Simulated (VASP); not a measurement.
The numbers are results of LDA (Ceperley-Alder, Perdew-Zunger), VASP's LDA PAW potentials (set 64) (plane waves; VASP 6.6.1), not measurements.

Input for VASP

### INCAR
```
SYSTEM = Si
PREC = Accurate
ENCUT = 500
EDIFF = 1E-6
NELM = 100
ALGO = Normal
LREAL = .FALSE.
LASPH = .TRUE.
ISMEAR = 1
SIGMA = 0.1
LWAVE = .FALSE.
LCHARG = .FALSE.
IBRION = 2
ISIF = 3
NSW = 40
EDIFFG = -0.02
PSTRESS = 450
```

### POSCAR
```
Si
1.0
  0.0000000000   2.5239089896   2.5239089896
  2.5239089896   0.0000000000   2.5239089896
  2.5239089896   2.5239089896   0.0000000000
Si
2
direct
  0.0000000000   0.0000000000   0.0000000000
  0.2500000000   0.2500000000   0.2500000000
```

**KPOINTS**
```
Automatic mesh
0
Gamma
12 12 12
0 0 0
```

POTCAR, in this order: Si (LDA.64 set). Program: vasp_std.

Energy and stress use the plane-wave basis of the starting cell.

Task: What does the run give for the energy per atom (σ→0), volume per atom, band gap (on the k-mesh)?

Result: 
The energy per atom (σ→0) is -5.438 eV/atom, the band gap (on the k-mesh) is none (metal, semimetal or under 0.01 eV) and the volume per atom comes out as 15.07 Å³/atom.

OSZICAR:
```
...
DAV:   7    -0.109053508955E+02    0.43468E-06   -0.20571E-07   752   0.347E-03
   3 F= -.24137103E+01 E0= -.24137058E+01  d E =-.993654E-01
       N       E                     dE             d eps       ncg     rms          rms(c)
DAV:   1    -0.108768856271E+02    0.28466E-01   -0.23565E-03  1232   0.291E-01    0.527E-02
DAV:   2    -0.108768297052E+02    0.55922E-04   -0.60613E-05  1504   0.555E-02    0.345E-02
DAV:   3    -0.108768060275E+02    0.23678E-04   -0.55975E-05  1312   0.393E-02    0.727E-03
DAV:   4    -0.108768058773E+02    0.15019E-06   -0.63983E-07   840   0.767E-03
   4 F= -.24140550E+01 E0= -.24140472E+01  d E =-.997101E-01
```

The compound is Si in the diamond structure. This run relaxes it under an external pressure of 45 GPa, where real silicon has long left this structure for denser, metallic phases, so the results are those of a hypothetical compressed diamond phase. Symmetry was kept, so distortions that lower it aren't found.
